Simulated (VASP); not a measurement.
KH in VASP 6.6.1, relaxation

INCAR

```
IBRION = 2
EDIFFG = -5E-3
ENCUT = 600
LWAVE = .FALSE.
LREAL = .FALSE.
LASPH = .TRUE.
SIGMA = 0.02
NSW = 40
LCHARG = .FALSE.
GGA = CA
PREC = Accurate
EDIFF = 0.001
ISIF = 3
ISMEAR = -1
NBANDS = 18
NELM = 120
```

KPOINTS

```
KPOINTS created by Atomic Simulation Environment
0
Gamma
4 4 3
0 0 0
```

POSCAR

```
K  H
 1.0000000000000000
     4.7485469143163037   -0.0000000000000000   -0.0000000000000000
    -2.3742734571581519    4.1123622588601272    0.0000000000000000
    -0.0000000000000000    0.0000000000000000    5.6643559096785303
 K   H
   2   2
Cartesian
  0.0000000000000001  2.7415748392400845 -0.3547776691283763
  2.3742734571581519  1.3707874196200422  2.4774002857108890
  0.0000000000000001  2.7415748392400845  2.4789111352578255
  2.3742734571581519  1.3707874196200422  5.3110890900970906
```

The recommended LDA PAW datasets give the neutral cell 20 valence electrons.

Command

```
mpirun -np 1 vasp_std
```

Task: Predict the outcome of this run.

Result: It didn't converge.

OSZICAR

```
N       E                     dE             d eps       ncg     rms          rms(c)
DAV:   1     0.147758906329E+03    0.14776E+03   -0.93637E+03   288   0.105E+03
DAV:   2     0.499221268184E+00   -0.14726E+03   -0.14217E+03   294   0.323E+02
DAV:   3    -0.112341354732E+02   -0.11733E+02   -0.11687E+02   550   0.660E+01
DAV:   4    -0.114804024834E+02   -0.24627E+00   -0.24613E+00   384   0.969E+00
DAV:   5    -0.114913452293E+02   -0.10943E-01   -0.10941E-01   448   0.120E+00    0.616E+00
DAV:   6    -0.103087797969E+02    0.11826E+01   -0.14021E+00   314   0.322E+00    0.420E+00
DAV:   7    -0.100163549804E+02    0.29242E+00   -0.14223E+00   352   0.286E+00    0.221E+00
DAV:   8    -0.100399094915E+02   -0.23555E-01   -0.13246E-01   358   0.162E+00    0.380E-01
DAV:   9    -0.100370892207E+02    0.28203E-02   -0.28707E-02   340   0.516E-01    0.171E-01
DAV:  10    -0.100379382546E+02   -0.84903E-03   -0.31350E-03   250   0.172E-01
...
DAV:   3    -0.100776804919E+02    0.39392E-01   -0.11833E-01   448   0.272E+00    0.103E+00
DAV:   4    -0.100809657770E+02   -0.32853E-02   -0.19424E-02   394   0.857E-01    0.234E-01
DAV:   5    -0.100807152746E+02    0.25050E-03   -0.72733E-03   558   0.541E-01
  39 F= -.10080715E+02 E0= -.10080715E+02  d E =0.150227E-02
       N       E                     dE             d eps       ncg     rms          rms(c)
DAV:   1    -0.101012350925E+02   -0.20269E-01   -0.46879E-01   392   0.658E+00    0.109E+00
DAV:   2    -0.100886204471E+02    0.12615E-01   -0.45858E-02   432   0.182E+00    0.424E-01
DAV:   3    -0.100840145541E+02    0.46059E-02   -0.10890E-02   490   0.772E-01    0.364E-01
DAV:   4    -0.100840926768E+02   -0.78123E-04   -0.10760E-03   302   0.128E-01
  40 F= -.10084093E+02 E0= -.10084093E+02  d E =-.187514E-02
```

Standard output (part)

```
...
 ZBRENT: bisectioning
 opt :   0.5159  next Energy=   -10.085852 (dE=-0.215E-03)
 bond charge predicted
 curvature:  -0.24 expect dE=-0.115E-03 dE for cont linesearch -0.106E-05
 ZBRENT: interpolating
 opt :   0.5025  next Energy=   -10.085840 (dE=-0.203E-03)
 bond charge predicted
 curvature:  -0.29 expect dE=-0.136E-03 dE for cont linesearch -0.380E-06
 trial: gam=-0.08111 g(F)=  0.780E-07 g(S)=  0.477E-03 ort =-0.901E-04 (trialstep = 0.118E+00)
 search vector abs. value=  0.532E-03
 bond charge predicted
 ZBRENT: can't locate minimum, use default step
 bond charge predicted
 curvature:  -0.40 expect dE=-0.119E-02 dE for cont linesearch -0.107E-02
 ZBRENT: increasing intervall
 opt :   1.1824  next Energy=   -10.087335 (dE=-0.150E-02)
 bond charge predicted
 curvature:  -0.46 expect dE=-0.369E-02 dE for cont linesearch -0.323E-02
 ZBRENT: increasing intervall
 opt :   2.6013  next Energy=   -10.090332 (dE=-0.450E-02)
 bond charge predicted
 curvature:  -0.54 expect dE=-0.748E-03 dE for cont linesearch -0.642E-03
 ZBRENT: increasing intervall
 opt :   5.4392  next Energy=   -10.085595 (dE= 0.241E-03)
 bond charge predicted
 curvature:   0.81 expect dE= 0.225E-02 dE for cont linesearch  0.191E-02
 ZBRENT: increasing intervall
 opt :  11.1148  next Energy=   -10.094547 (dE=-0.871E-02)
 bond charge predicted
 curvature:  -3.48 expect dE=-0.222E-01 dE for cont linesearch -0.187E-01
 ZBRENT: increasing intervall
 opt :  22.4661  next Energy=   -10.108330 (dE=-0.225E-01)
 bond charge predicted
 curvature:  -4.78 expect dE=-0.618E-01 dE for cont linesearch -0.583E-01
 ZBRENT: bracketing found
 ZBRENT: interpolating
 opt :  15.6407  next Energy=   -10.086503 (dE=-0.667E-03)
 bond charge predicted
 curvature:  -0.31 expect dE=-0.159E-02 dE for cont linesearch -0.156E-02
 ZBRENT: interpolating
 opt :  13.4215  next Energy=   -10.078238 (dE= 0.760E-02)
 bond charge predicted
 curvature:  -0.36 expect dE=-0.
```

```tsv
ionic step	ΔE (meV/atom)	volume (Å³)	largest force (eV/Å)	pressure (GPa)	electronic steps
1	0.0	110.61	0.001	-1.14	10
2	-5.4	107.49	0.001	-0.98	5
3	-12.0	98.46	0.001	-0.02	6
4	-12.1	98.23	0.001	-0.35	2
5	-11.9	97.76	0.001	-0.03	3
6	-11.9	97.71	0.000	0.00	2
7	-11.9	97.56	0.000	0.29	3
34	-11.0	102.26	0.001	-0.85	2
35	-11.1	102.17	0.001	-0.61	2
36	-11.3	101.87	0.001	-0.99	2
37	-11.7	100.96	0.001	-0.68	4
38	-12.1	99.16	0.001	-0.82	4
39	-10.7	95.62	0.000	0.47	5
40	-11.5	96.78	0.000	0.94	4
```

Time and hardware: the VASP run behind this (4 atoms in its input) lasted 2.6 min of wall time on one MPI rank of Intel Xeon Platinum 8488C. The host was shared with other jobs.
